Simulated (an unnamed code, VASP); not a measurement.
**CuW3: VASP beside the unnamed code**

```xyz
4
Lattice="0.0000 3.1257 3.1257 3.1257 0.0000 3.1257 3.1257 3.1257 0.0000" Properties=species:S:1:pos:R:3 pbc="T T T"
Cu    0.0000    0.0000    0.0000
W     3.1257    3.1257    3.1257
W     1.5629    1.5629    1.5629
W     4.6886    4.6886    4.6886
```

Alike in both runs: functional PBE; k mesh 4 × 4 × 4; occupations gaussian, width 0.1 eV; no spin polarisation.

The unnamed code relaxed the structure, and its values are those at the end. VASP's run is a single point on that final structure, the one shown.

```csv
,VASP,unnamed code
version,VASP 6.6.1,unnamed code
potentials or method,"VASP PAW PBE potentials, release 64 (Cu, W_sv)","scalar-relativistic, plane waves, PAW"
plane-wave cutoff (eV),520,420
valence electrons in the cell,53,61
```

|  | VASP | unnamed code | unnamed code less VASP |
| --- | --- | --- | --- |
| gap on the k mesh at the Fermi level (eV) | none | none | - |
| pressure (GPa) | 0.5 | 0.0 | -0.54 |

A gap of «none» marks a metal or a gap that the smearing closes. The functional is the same, so the differences come from potentials, cutoffs and numerics. The two sets of potentials don't hold the same shells in valence.

Caveats: the k mesh is coarse (spacing up to 0.44 Å⁻¹), so the values aren't converged. Spin-orbit coupling is left out, which matters for the levels of W.

Cost of the runs:

- unnamed code: 20 s of wall time on 1 thread (processor not recorded), started by `dft run input.yaml --threads 1 --pin off --max-ram 2560MiB --backend cpu --events-out ev --progress --plain --runs-dir out`.

Each run was timed once on a host shared with other jobs, which can slow it. The unnamed code's time covers its whole relaxation, of 5 steps. The unnamed code was a development build.
